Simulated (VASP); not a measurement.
**MnS: structure and properties in VASP**

What structure does MnS take at this level, and what are its properties? The steps: magnetic order: ferromagnetic, magnetic order: antiferromagnetic within the cell, magnetic order: antiferromagnetic, q = (0, 0, 1/2), magnetic order: antiferromagnetic, q = (1/2, 1/2, 1/2), magnetic order: antiferromagnetic, q = (1/2, 1/2, 0), the orders side by side, relaxing cell and atoms (PBEsol + U), second relaxation, single point with fields (PBEsol + U), band structure (PBEsol + U), total and projected DOS (PBEsol + U), optical spectrum (PBEsol + U) and independent-particle dielectric function (PBEsol + U). The start is a computed cell from the Materials Project.

Program: VASP 6.6.1. Level of theory: PBEsol, DFT+U (Mn d 5 eV), spin-polarised from a ferromagnetic start; plane waves and PAW (Mn_pv, S), in the first sound run; inputs show where later runs differ. Results are calculated unless marked as measured.

## Step 1: The starting structure

Symmetry: R-3m, No. 166, trigonal system. The conventional cell has a = 3.660 Å, b = 3.660 Å, c = 8.913 Å, α = 90.00°, β = 90.00°, γ = 120.00°. Nearest to Mn lie 6 S at 2.58 Å. S has 6 Mn at 2.58 Å nearest. Farther neighbours and most contacts between anions are not listed.

## Step 2: Magnetic order: ferromagnetic

The properties of a magnet depend on its order, so a few collinear patterns are compared first on the cell as listed, beginning with all moments parallel. PBEsol restores the gradient expansion of exchange and is tuned for the cells of solids. A Hubbard U penalises fractional filling of the localised shell, which semilocal functionals favour.

File INCAR:

```
SYSTEM = MnS
PREC = Accurate
ENCUT = 400
EDIFF = 1E-06
NELM = 100
ISMEAR = 0
SIGMA = 0.05
LREAL = .FALSE.
ALGO = Normal
GGA = PS
NBANDS = 32
ISPIN = 2
MAGMOM = 4 4 0 0
LDAU = .TRUE.
LDAUTYPE = 2
LDAUL = 2 -1
LDAUU = 5 0
LDAUJ = 0 0
LDAUPRINT = 1
LASPH = .TRUE.
LMAXMIX = 4
LORBIT = 11
LWAVE = .FALSE.
LCHARG = .FALSE.
KPAR = 8
ISIF = 2
```

File POSCAR:

```
MnS
1.0
   -3.6599920274      0.0000000000      0.0000000000
    1.8299960137     -3.1696460735      0.0000000000
    1.8299960137      1.0565486912      5.9418405555
Mn S
2 2
Direct
    0.0000000000      0.0000000000      0.0000000000
    0.0000000000      0.5000000000      0.5000000000
    0.4999991000      0.7499995500      0.2499986500
    0.5000009000      0.2500004500      0.7500013500
```

File KPOINTS:

```
Automatic mesh
0
Gamma
8 8 8
0 0 0
```

The projector-augmented-wave data sets are Mn_pv and S (PBE family, release 64).

The run is started by

```bash
mpirun -np 8 vasp_std
```

Output:

```text
[banner, memory and clock lines left out]
running    8 mpi-ranks, on    1 nodes
 distrk:  each k-point on    1 cores,    8 groups
 distr:  one band on    1 cores,    1 groups

 POSCAR found type information on POSCAR MnS
 POSCAR found :  2 types and       4 ions
|                                                                             |
|           W    W    AA    RRRRR   N    N  II  N    N   GGGG   !!!           |
|           W    W   A  A   R    R  NN   N  II  NN   N  G    G  !!!           |
|           W    W  A    A  R    R  N N  N  II  N N  N  G       !!!           |
|           W WW W  AAAAAA  RRRRR   N  N N  II  N  N N  G  GGG   !            |
|           WW  WW  A    A  R   R   N   NN  II  N   NN  G    G                |
|           W    W  A    A  R    R  N    N  II  N    N   GGGG   !!!           |
|                                                                             |
|     For optimal performance we recommend to set                             |
|       NCORE = 2 up to number-of-cores-per-socket                            |
|     NCORE specifies how many cores store one orbital (NPAR=cpu/NCORE).      |
|     This setting can greatly improve the performance of VASP for DFT.       |
|     The default, NCORE=1 might be grossly inefficient on modern             |
|     multi-core architectures or massively parallel machines. Do your        |
|     Unfortunately you need to use the default for GW and RPA                |
|     calculations (for HF NCORE is supported but not extensively tested      |
|     yet).                                                                   |
|                                                                             |

|                                                                             |
|               ----> ADVICE to this user running VASP <----                  |
|                                                                             |
|     You enforced a specific xc type in the INCAR file but a different       |
|     [... a line on the potential file left out ...]
|     I HOPE YOU KNOW WHAT YOU ARE DOING!                                     |
|                                                                             |

 LDA part: xc-table for (Slater+PW92), standard interpolation
 POSCAR, INCAR and KPOINTS ok, starting setup
 FFT: planning ... GRIDC
 FFT: planning ... GRID_SOFT
 FFT: planning ... GRID
 WAVECAR not read
 entering main loop
       N       E                     dE             d eps       ncg     rms          rms(c)
DAV:   1     0.344075675498E+03    0.34408E+03   -0.17816E+04  9016   0.108E+03
DAV:   2    -0.226157486469E+01   -0.34634E+03   -0.32508E+03  8800   0.337E+02
DAV:   3    -0.243216510192E+02   -0.22060E+02   -0.21740E+02 10144   0.929E+01
DAV:   4    -0.247117929481E+02   -0.39014E+00   -0.38983E+00  9000   0.128E+01
DAV:   5    -0.247187309396E+02   -0.69380E-02   -0.69376E-02  9952   0.182E+00    0.171E+01
DAV:   6    -0.260664638700E+02   -0.13477E+01   -0.12618E+01  8736   0.359E+01    0.184E+01
DAV:   7    -0.269506308698E+02   -0.88417E+00   -0.19621E+00  8952   0.953E+00    0.103E+01
DAV:   8    -0.269111979051E+02    0.39433E-01   -0.18027E-01  9528   0.330E+00    0.610E+00
DAV:   9    -0.269309394967E+02   -0.19742E-01   -0.41404E-02  9264   0.201E+00    0.841E-01
DAV:  10    -0.269329053614E+02   -0.19659E-02   -0.11014E-02  9272   0.107E+00    0.372E-01
DAV:  11    -0.269333283299E+02   -0.42297E-03   -0.10339E-03  9384   0.226E-01    0.168E-01
DAV:  12    -0.269333677554E+02   -0.39425E-04   -0.17328E-04  9152   0.963E-02    0.853E-02
DAV:  13    -0.269333792447E+02   -0.11489E-04   -0.49080E-05  9672   0.455E-02    0.536E-02
DAV:  14    -0.269333821800E+02   -0.29353E-05   -0.45227E-06  9112   0.161E-02    0.187E-02
DAV:  15    -0.269333815598E+02    0.62019E-06   -0.17192E-06  6800   0.972E-03
   1 F= -.26933382E+02 E0= -.26933382E+02  d E =-.370287E-16  mag=    10.0000
```

It took 17 s on 8 MPI ranks of Intel Xeon 6975P-C (Granite Rapids), shared host; peak memory 2.1 GiB.

Lines that name or quote the potential files are left out of all logs, and their timing lines are given in words.

From OUTCAR (step 2):

```text
ion  position               nearest neighbor table
   1  0.000  0.000  0.000-   3 2.58   4 2.58   4 2.58   3 2.58   4 2.58   3 2.58
   2  0.000  0.500  0.500-   3 2.58   4 2.58   4 2.58   3 2.58   4 2.58   3 2.58
   3  0.500  0.750  0.250-   1 2.58   1 2.58   1 2.58   2 2.58   2 2.58   2 2.58
   4  0.500  0.250  0.750-   1 2.58   1 2.58   1 2.58   2 2.58   2 2.58   2 2.58

  LATTYP: Found a trigonal (rhomboedric) cell.
 ALAT       =     6.3063975243
 COS(alpha) =     0.8315901082

 Subroutine GETGRP returns: Found 12 space group operations
 (whereof 12 operations were pure point group operations)

The static configuration has the point symmetry D_3d.

 Found     65 irreducible k-points:

   k-points           NKPTS =     65   k-points in BZ     NKDIM =     65   number of bands    NBANDS=     32

   dimension x,y,z NGX =    24 NGY =   24 NGZ =   42
   dimension x,y,z NGXF=    48 NGYF=   48 NGZF=   84

   ENCUT  =  400.0 eV  29.40 Ry    5.42 a.u.   5.97  5.97 10.28*2*pi/ulx,y,z

   NELECT =      38.0000    total number of electrons

 k-points in reciprocal lattice and weights: Automatic mesh
   0.00000000  0.00000000  0.00000000       0.002
   0.12500000  0.00000000  0.00000000       0.012
   0.25000000  0.00000000  0.00000000       0.012
   0.37500000  0.00000000  0.00000000       0.012
   0.50000000  0.00000000  0.00000000       0.006
   0.00000000  0.12500000  0.00000000       0.012
   0.12500000  0.12500000  0.00000000       0.023
   0.25000000  0.12500000  0.00000000       0.023
   0.37500000  0.12500000  0.00000000       0.023
[...]
0.12500000  0.12500000  0.37500000       0.012
   0.00000000  0.00000000  0.50000000       0.002

atom =   1  type =  1  l = 2

 onsite density matrix

spin component  1

  0.9434  0.0000 -0.0000  0.0112  0.0000
  0.0000  0.9512  0.0000  0.0000  0.0112
 -0.0000  0.0000  0.9355 -0.0000  0.0000
  0.0112  0.0000 -0.0000  0.9512  0.0000
  0.0000  0.0112  0.0000  0.0000  0.9434

spin component  2

  0.0342 -0.0000  0.0000  0.0275  0.0000
 -0.0000  0.0534  0.0000 -0.0000  0.0275
  0.0000  0.0000  0.0147 -0.0000  0.0000
  0.0275 -0.0000 -0.0000  0.0534 -0.0000
  0.0000  0.0275  0.0000 -0.0000  0.0342

 occupancies and eigenvectors

  o =  0.0147  v =  0.0000  0.0000  0.0000  0.0000  0.0000  0.8149  0.0000  0.0000 -0.5796 -0.0000      0.0000  0.0000  0.0000  0.0000  0.0000  0.0000  0.0000  0.0000  0.0000  0.0000
  o =  0.0147  v =  0.0000  0.0000  0.0000  0.0000  0.0000  0.0000 -0.5796 -0.0000 -0.0000  0.8149      0.0000  0.0000  0.0000  0.0000  0.0000  0.0000  0.0000  0.0000  0.0000  0.0000
  o =  0.0147  v =  0.0000  0.0000  0.0000  0.0000  0.0000  0.0000 -0.0000  1.0000 -0.0000  0.0000      0.0000  0.0000  0.0000  0.0000  0.0000  0.0000  0.0000  0.0000  0.0000  0.0000
  o =  0.0729  v =  0.0000  0.0000  0.0000  0.0000  0.0000  0.5796 -0.0000 -0.0000  0.8149  0.0000      0.0000  0.0000  0.0000  0.0000  0.0000  0.0000  0.0000  0.0000  0.0000  0.0000
  o =  0.0729  v =  0.0000  0.0000  0.0000  0.0000  0.0000  0.0000  0.8149  0.0000  0.0000  0.5796      0.0000  0.0000  0.0000  0.0000  0.0000  0.0000  0.0000  0.0000  0.0000  0.0000
  o =  0.9355  v =  0.0000 -0.0000 -1.0000 -0.0000  0.0000  0.0000  0.0000  0.0000  0.0000  0.0000      0.0000  0.0000  0.0000  0.0000  0.0000  0.0000  0.0000  0.0000  0.0000  0.0000
  o =  0.9355  v = -0.8154  0.0000 -0.0000  0.5789  0.0000  0.0000  0.0000  0.0000  0.0000  0.0000      0.0000  0.0000  0.0000  0.0000  0.0000  0.0000  0.0000  0.0000  0.0000  0.0000
  o =  0.9355  v =  0.0000  0.5789 -0.0000 -0.0000 -0.8154  0.0000  0.0000  0.0000  0.0000  0.0000      0.0000  0.0000  0.0000  0.0000  0.0000  0.0000  0.0000  0.0000  0.0000  0.0000
  o =  0.9591  v = -0.5789 -0.0000  0.0000 -0.8154 -0.0000  0.0000  0.0000  0.0000  0.0000  0.0000      0.0000  0.0000  0.0000  0.0000  0.0000  0.0000  0.0000  0.0000  0.0000  0.0000
  o =  0.9591  v =  0.0000 -0.8154 -0.0000  0.0000 -0.5789  0.0000  0.0000  0.0000  0.0000  0.0000      0.0000  0.0000  0.0000  0.0000  0.0000  0.0000  0.0000  0.0000  0.0000  0.0000

atom =   2  type =  1  l = 2

 onsite density matrix

spin component  1

  0.9434  0.0000 -0.0000  0.0112  0.0000
  0.0000  0.9512  0.0000  0.0000  0.0112
 -0.0000  0.0000  0.9355 -0.0000  0.0000
  0.0112  0.0000 -0.0000  0.9512 -0.0000
  0.0000  0.0112  0.0000 -0.0000  0.9434

spin component  2

 occupancies and eigenvectors

  o =  0.0147  v =  0.0000  0.0000  0.0000  0.0000  0.0000 -0.8149 -0.0000  0.0000  0.5796  0.0000      0.0000  0.0000  0.0000  0.0000  0.0000  0.0000  0.0000  0.0000  0.0000  0.0000
  o =  0.0147  v =  0.0000  0.0000  0.0000  0.0000  0.0000  0.0000 -0.5796 -0.0000 -0.0000  0.8149      0.0000  0.0000  0.0000  0.0000  0.0000  0.0000  0.0000  0.0000  0.0000  0.0000
  o =  0.0147  v =  0.0000  0.0000  0.0000  0.0000  0.0000  0.0000 -0.0000  1.0000 -0.0000  0.0000      0.0000  0.0000  0.0000  0.0000  0.0000  0.0000  0.0000  0.0000  0.0000  0.0000
  o =  0.0729  v =  0.0000  0.0000  0.0000  0.0000  0.0000 -0.5796 -0.0000  0.0000 -0.8149 -0.0000      0.0000  0.0000  0.0000  0.0000  0.0000  0.0000  0.0000  0.0000  0.0000  0.0000
  o =  0.0729  v =  0.0000  0.0000  0.0000  0.0000  0.0000  0.0000 -0.8149 -0.0000  0.0000 -0.5796      0.0000  0.0000  0.0000  0.0000  0.0000  0.0000  0.0000  0.0000  0.0000  0.0000
  o =  0.9355  v =  0.0000  0.0000  1.0000  0.0000 -0.0000  0.0000  0.0000  0.0000  0.0000  0.0000      0.0000  0.0000  0.0000  0.0000  0.0000  0.0000  0.0000  0.0000  0.0000  0.0000
  o =  0.9355  v = -0.8154  0.0000 -0.0000  0.5789  0.0000  0.0000  0.0000  0.0000  0.0000  0.0000      0.0000  0.0000  0.0000  0.0000  0.0000  0.0000  0.0000  0.0000  0.0000  0.0000
  o =  0.9355  v =  0.0000  0.5789 -0.0000  0.0000 -0.8154  0.0000  0.0000  0.0000  0.0000  0.0000      0.0000  0.0000  0.0000  0.0000  0.0000  0.0000  0.0000  0.0000  0.0000  0.0000
  o =  0.9591  v = -0.5789 -0.0000  0.0000 -0.8154 -0.0000  0.0000  0.0000  0.0000  0.0000  0.0000      0.0000  0.0000  0.0000  0.0000  0.0000  0.0000  0.0000  0.0000  0.0000  0.0000
  o =  0.9591  v =  0.0000 -0.8154 -0.0000  0.0000 -0.5789  0.0000  0.0000  0.0000  0.0000  0.0000      0.0000  0.0000  0.0000  0.0000  0.0000  0.0000  0.0000  0.0000  0.0000  0.0000

 average (electrostatic) potential at core
       1 -68.1284       2 -68.1278       3 -84.6522       4 -84.6522

 E-fermi :   6.9514

 spin component 1
 k-point     1 :       0.0000    0.0000    0.0000
  band No.  band energies     occupation
    ...
     20       5.1653      1.00000
     21       5.1653      1.00000
     22       5.2178      1.00000
     23       6.5694      1.00000
     24       6.5694      1.00000
     25       8.7139      0.00000
     26       9.5423      0.00000
     27      12.1254      0.00000
     28      12.1254      0.00000
     29      15.0179      0.00000
    ...

 k-point     2 :       0.1250    0.0000    0.0000
  band No.  band energies     occupation
    ...
     20       4.2260      1.00000
     21       5.3856      1.00000
     22       5.4254      1.00000
     23       5.6992      1.00000
     24       6.0249      1.00000
     25       9.6629      0.00000
     26      10.3717      0.00000
     27      11.6183      0.00000
     28      12.9412      0.00000
     29      14.0178      0.00000
    ...

 k-point     3 :       0.2500    0.0000    0.0000
  band No.  band energies     occupation
    ...
     20       3.0120      1.00000
     21       4.3490      1.00000
     22       4.9386      1.00000
     23       5.8822      1.00000
     24       5.9072      1.00000
     25       9.6885      0.00000
     26      10.4075      0.00000
     27      12.5440      0.00000
     28      13.8002      0.00000
     29      13.8362      0.00000
    ...

 k-point     4 :       0.3750    0.0000    0.0000
  band No.  band energies     occupation
    ...
     20       2.5560      1.00000
     21       3.4426      1.00000
     22       3.9123      1.00000
     23       6.3695      1.00000
     24       6.3800      1.00000
     25       8.3526      0.00000
     26       9.9046      0.00000
     27      12.0258      0.00000
     28      12.6318      0.00000
     29      12.6818      0.00000
    ...

 k-point     5 :       0.5000    0.0000    0.0000
  band No.  band energies     occupation
    ...
     20       2.4848      1.00000
     21       3.4193      1.00000
     22       3.4694      1.00000
     23       6.5807      1.00000
     24       6.5847      1.00000
     25       7.6098      0.00000
     26       9.5978      0.00000
     27      11.6673      0.00000
     28      12.1612      0.00000
     29      12.2143      0.00000
    ...

 k-point     6 :       0.0000    0.1250    0.0000
  band No.  band energies     occupation
    ...
     20       4.4869      1.00000
     21       5.1436      1.00000
     22       5.3652      1.00000
     23       5.4978      1.00000
     24       6.2805      1.00000
     25       9.6781      0.00000
     26      10.3259      0.00000
     27      11.7902      0.00000
     28      12.6969      0.00000
     29      14.0873      0.00000
    ...

  Total        1.2308533      1.2308533      1.4506192      0.0000000      0.0000000     -0.0000000
  in kB       28.6091517     28.6091517     33.7172464      0.0000000      0.0000000     -0.0000000
  external PRESSURE =      30.3118499 kB  Pullay stress =       0.0000000 kB

  energy-cutoff  :      400.00
  volume of cell :       68.93
      direct lattice vectors                 reciprocal lattice vectors
    -3.659992027  0.000000000  0.000000000    -0.273224639 -0.157746319  0.112198680
     1.829996014 -3.169646074  0.000000000     0.000000000 -0.315492638  0.056099340
     1.829996014  1.056548691  5.941840555     0.000000000  0.000000000  0.168298020

 POSITION                                       TOTAL-FORCE (eV/Angst)
 -----------------------------------------------------------------------------------
      0.00000      0.00000      0.00000        -0.000000     -0.000000     -0.000000
      1.83000     -1.05655      2.97092        -0.000000     -0.000000      0.000000
      0.00000     -2.11310      1.48545         0.000000      0.000000     -0.000000
     -0.00000      0.00000      4.45639         0.000000      0.000000     -0.000000
 -----------------------------------------------------------------------------------
    total drift:                                0.000000      0.000000      0.000000

  FREE ENERGIE OF THE ION-ELECTRON SYSTEM (eV)
  ---------------------------------------------------
  free  energy   TOTEN  =       -26.9333815598 eV

  energy  without entropy=      -26.9333815598  energy(sigma->0) =      -26.93338156

 total charge
# of ion       s       p       d       tot
------------------------------------------
    1        0.228   6.186   4.896  11.310
    2        0.228   6.186   4.896  11.310
    3        1.315   2.453   0.000   3.769
    4        1.315   2.453   0.000   3.769
--------------------------------------------------
tot          3.086  17.278   9.793  30.156

 magnetization (x)
# of ion       s       p       d       tot
------------------------------------------
    1        0.047   0.040   4.525   4.612
    2        0.047   0.040   4.525   4.612
    3        0.019   0.053   0.000   0.072
    4        0.019   0.053   0.000   0.072
--------------------------------------------------
tot          0.132   0.186   9.050   9.368

[... 6 further parts left out ...]
```

The gap is read on the k-mesh alone, so it is an upper bound where the band edges lie off the mesh. Direct gaps are counted within one spin. The valence top and the conduction bottom belong to opposite spins. The PAW data sets were made with PBE, which is usual practice but a small mismatch for other functionals. At this level the cell is under a pressure of 3.0 GPa, so at these settings it is away from equilibrium.

Numbers from this step:

```
SCF cycles                                        : 15
electrons                                         : 38
bands                                             : 32
irreducible k-points                              : 65
symmetry operations                               : 12
free energy (TOTEN)                               : -26.93 eV
Fermi energy                                      : 6.951 eV
pressure                                          : 3.031 GPa
moment of the cell, from the last line of the log : 10 μB
metallic                                          : no
valence top at k                                  : 0.5, 0, 0
conduction bottom at k                            : 0.5, 0, 0
least direct gap on the k-mesh, within one spin   : 1.025 eV
gap on the k-mesh                                 : 0.6333 eV
```

Spin moment in the PAW sphere by atom:

```csv
atom,spin moment in the PAW sphere (μB)
Mn1,4.61
Mn2,4.61
S3,0.07
S4,0.07
```

The run ends ferromagnetic with a largest moment of 4.61 μB, and the mesh shows a gap of 0.63 eV.

[end of part 1 of 12]

[Lines on the potential files, build, host, timing and source positions are cut from VASP's logs without a mark.]

[Logs are printed without paths, hosts, clocks, repeated set-up lines and the standing remarks that a program may print on its own settings, such as how far it seeks lower states.]

[Hosts, paths, dates, database ids (printed as entryN), source tags and the programs' standing remarks are cut or masked in the printed files.]

[A measured line is paired with the nearest computed mode of its activity, which favours agreement.]

[In band tables of VASP the shares of atoms and orbitals are scaled to a sum of 1 inside the atoms' spheres.]
